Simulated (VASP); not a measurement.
OSZICAR of a VASP run on Au16H:

File OSZICAR:
```
       N       E                     dE             d eps       ncg     rms          rms(c)
DAV:   1     0.106580807190E+04    0.10658E+04   -0.70708E+04  1060   0.118E+03
DAV:   2     0.672699200548E+01   -0.10591E+04   -0.98365E+03  1216   0.271E+02
DAV:   3    -0.545194360729E+02   -0.61246E+02   -0.57892E+02  1200   0.584E+01
DAV:   4    -0.562164268047E+02   -0.16970E+01   -0.16859E+01  1304   0.973E+00
DAV:   5    -0.562682088334E+02   -0.51782E-01   -0.51751E-01  1272   0.165E+00    0.284E+01
DAV:   6    -0.518782742824E+02    0.43899E+01   -0.13528E+01  1120   0.151E+01    0.206E+01
DAV:   7    -0.519474516781E+02   -0.69177E-01   -0.27487E+00  1122   0.129E+01    0.926E+00
DAV:   8    -0.536039597238E+02   -0.16565E+01   -0.68259E+00  1290   0.250E+01    0.784E+00
DAV:   9    -0.525353718435E+02    0.10686E+01   -0.59139E+00  1494   0.272E+01    0.466E+00
DAV:  10    -0.515770423279E+02    0.95833E+00   -0.17154E+00  1394   0.126E+01    0.131E+00
DAV:  11    -0.515743296619E+02    0.27127E-02   -0.20320E-01  1132   0.183E+00    0.489E-01
DAV:  12    -0.515719606098E+02    0.23691E-02   -0.15170E-02  1232   0.759E-01    0.291E-01
DAV:  13    -0.515720794836E+02   -0.11887E-03   -0.22904E-03  1174   0.195E-01    0.192E-01
DAV:  14    -0.515720833246E+02   -0.38410E-05   -0.51910E-04  1148   0.201E-01    0.940E-02
DAV:  15    -0.515721170297E+02   -0.33705E-04   -0.27429E-04  1156   0.110E-01    0.342E-02
DAV:  16    -0.515721071113E+02    0.99184E-05   -0.56123E-05  1078   0.529E-02
   1 F= -.51572107E+02 E0= -.51564769E+02  d E =-.515721E+02
       N       E                     dE             d eps       ncg     rms          rms(c)
DAV:   1    -0.516199927986E+02   -0.47876E-01   -0.33578E+01  1066   0.145E+01    0.806E-01
DAV:   2    -0.516577930516E+02   -0.37800E-01   -0.39333E-01  1104   0.239E+00    0.614E-01
DAV:   3    -0.516623553609E+02   -0.45623E-02   -0.65099E-02  1180   0.211E+00    0.570E-01
DAV:   4    -0.516546005626E+02    0.77548E-02   -0.39395E-02  1162   0.174E+00    0.315E-01
DAV:   5    -0.516537227512E+02    0.87781E-03   -0.91142E-03  1126   0.581E-01    0.111E-01
DAV:   6    -0.516537659858E+02   -0.43235E-04   -0.11933E-03  1164   0.170E-01    0.667E-02
DAV:   7    -0.516536562894E+02    0.10970E-03   -0.32682E-04  1164   0.123E-01    0.266E-02
DAV:   8    -0.516536620039E+02   -0.57145E-05   -0.12414E-04  1158   0.364E-02    0.182E-02
DAV:   9    -0.516536612249E+02    0.77899E-06   -0.13855E-05   708   0.307E-02
   2 F= -.51653661E+02 E0= -.51646696E+02  d E =-.815541E-01
       N       E                     dE             d eps       ncg     rms          rms(c)
DAV:   1    -0.516541486043E+02   -0.48660E-03   -0.21260E-01  1064   0.114E+00    0.679E-02
DAV:   2    -0.516544067633E+02   -0.25816E-03   -0.26664E-03  1134   0.200E-01    0.554E-02
DAV:   3    -0.516544480665E+02   -0.41303E-04   -0.52823E-04  1178   0.192E-01    0.485E-02
DAV:   4    -0.516543890314E+02    0.59035E-04   -0.26863E-04  1150   0.143E-01    0.246E-02
DAV:   5    -0.516544019393E+02   -0.12908E-04   -0.60641E-05   980   0.508E-02    0.106E-02
DAV:   6    -0.516544068090E+02   -0.48697E-05   -0.79765E-06   750   0.140E-02
   3 F= -.51654407E+02 E0= -.51647403E+02  d E =-.822997E-01
       N       E                     dE             d eps       ncg     rms          rms(c)
DAV:   1    -0.516567094363E+02   -0.23075E-02   -0.14564E+00  1060   0.311E+00    0.136E-01
DAV:   2    -0.516581665371E+02   -0.14571E-02   -0.15330E-02  1110   0.460E-01    0.106E-01
DAV:   3    -0.516581178919E+02    0.48645E-04   -0.79197E-04  1148   0.168E-01    0.610E-02
DAV:   4    -0.516582768417E+02   -0.15895E-03   -0.12029E-03  1230   0.303E-01    0.986E-02
DAV:   5    -0.516580423292E+02    0.23451E-03   -0.61830E-04  1232   0.211E-01    0.289E-02
DAV:   6    -0.516580547611E+02   -0.12432E-04   -0.11690E-04  1172   0.418E-02    0.125E-02
DAV:   7    -0.516580503004E+02    0.44607E-05   -0.15634E-05   702   0.203E-02
   4 F= -.51658050E+02 E0= -.51651085E+02  d E =-.364349E-02
       N       E                     dE             d eps       ncg     rms          rms(c)
DAV:   1    -0.516577068707E+02    0.34789E-03   -0.19426E+00  1060   0.359E+00    0.156E-01
DAV:   2    -0.516596540639E+02   -0.19472E-02   -0.20603E-02  1118   0.531E-01    0.120E-01
DAV:   3    -0.516595778678E+02    0.76196E-04   -0.96650E-04  1164   0.170E-01    0.659E-02
DAV:   4    -0.516598010832E+02   -0.22322E-03   -0.14274E-03  1246   0.331E-01    0.112E-01
DAV:   5    -0.516594934738E+02    0.30761E-03   -0.83229E-04  1246   0.249E-01    0.335E-02
DAV:   6    -0.516595064407E+02   -0.12967E-04   -0.14488E-04  1164   0.472E-02    0.141E-02
DAV:   7    -0.516595002522E+02    0.61886E-05   -0.18340E-05   752   0.207E-02
   5 F= -.51659500E+02 E0= -.51652595E+02  d E =-.509344E-02
       N       E                     dE             d eps       ncg     rms          rms(c)
DAV:   1    -0.516599111523E+02   -0.40471E-03   -0.44761E-01  1060   0.173E+00    0.649E-02
DAV:   2    -0.516603563321E+02   -0.44518E-03   -0.46013E-03  1116   0.249E-01    0.465E-02
DAV:   3    -0.516603423702E+02    0.13962E-04   -0.17301E-04  1210   0.629E-02    0.300E-02
DAV:   4    -0.516603707658E+02   -0.28396E-04   -0.19437E-04   904   0.123E-01    0.469E-02
DAV:   5    -0.516603267056E+02    0.44060E-04   -0.14888E-04  1046   0.101E-01    0.885E-03
DAV:   6    -0.516603292889E+02   -0.25833E-05   -0.24372E-05   770   0.228E-02
   6 F= -.51660329E+02 E0= -.51653472E+02  d E =-.829037E-03
       N       E                     dE             d eps       ncg     rms          rms(c)
DAV:   1    -0.516589123421E+02    0.14144E-02   -0.23000E+00  1060   0.392E+00    0.145E-01
DAV:   2    -0.516612528701E+02   -0.23405E-02   -0.23784E-02  1104   0.580E-01    0.122E-01
DAV:   3    -0.516612392283E+02    0.13642E-04   -0.14429E-03  1152   0.269E-01    0.801E-02
DAV:   4    -0.516612411831E+02   -0.19548E-05   -0.14513E-03  1148   0.336E-01    0.106E-01
DAV:   5    -0.516610480829E+02    0.19310E-03   -0.67007E-04  1166   0.189E-01    0.225E-02
DAV:   6    -0.516610595317E+02   -0.11449E-04   -0.12720E-04  1144   0.496E-02    0.158E-02
DAV:   7    -0.516610584766E+02    0.10551E-05   -0.95364E-06   682   0.193E-02
   7 F= -.51661058E+02 E0= -.51654323E+02  d E =-.155822E-02
       N       E                     dE             d eps       ncg     rms          rms(c)
DAV:   1    -0.516613162800E+02   -0.25675E-03   -0.20894E-01  1060   0.119E+00    0.541E-02
DAV:   2    -0.516615322659E+02   -0.21599E-03   -0.22314E-03  1130   0.175E-01    0.329E-02
DAV:   3    -0.516615469678E+02   -0.14702E-04   -0.20764E-04  1150   0.115E-01    0.428E-02
DAV:   4    -0.516615153492E+02    0.31619E-04   -0.91178E-05   770   0.813E-02    0.185E-02
DAV:   5    -0.516615144122E+02    0.93695E-06   -0.39243E-05   844   0.293E-02
   8 F= -.51661514E+02 E0= -.51654787E+02  d E =-.455936E-03
       N       E                     dE             d eps       ncg     rms          rms(c)
DAV:   1    -0.516614763276E+02    0.39022E-04   -0.21571E-01  1060   0.121E+00    0.550E-02
DAV:   2    -0.516616930245E+02   -0.21670E-03   -0.22823E-03  1138   0.174E-01    0.324E-02
DAV:   3    -0.516616923007E+02    0.72376E-06   -0.12004E-04  1136   0.740E-02    0.340E-02
DAV:   4    -0.516616814929E+02    0.10808E-04   -0.69267E-05   764   0.711E-02    0.184E-02
DAV:   5    -0.516616787926E+02    0.27003E-05   -0.44839E-05   728   0.516E-02
   9 F= -.51661679E+02 E0= -.51654954E+02  d E =-.620316E-03
```

Which electronic solver shows in the log?

It is blocked Davidson (ALGO = Normal, or the opening steps of other solvers). The INCAR had ALGO = Normal.

Can the final energy be trusted as converged?

Self-consistency was reached. It stopped with EDIFF = 1E-5, NELM = 100, NSW = 50 and EDIFFG = -0.03 after 9 ionic steps (PBE GGA, plane waves, VASP's PBE PAW potentials (set 64)).

The cell is a thin slab with vacuum, built from Au (fcc): (111) face, H adsorbed.
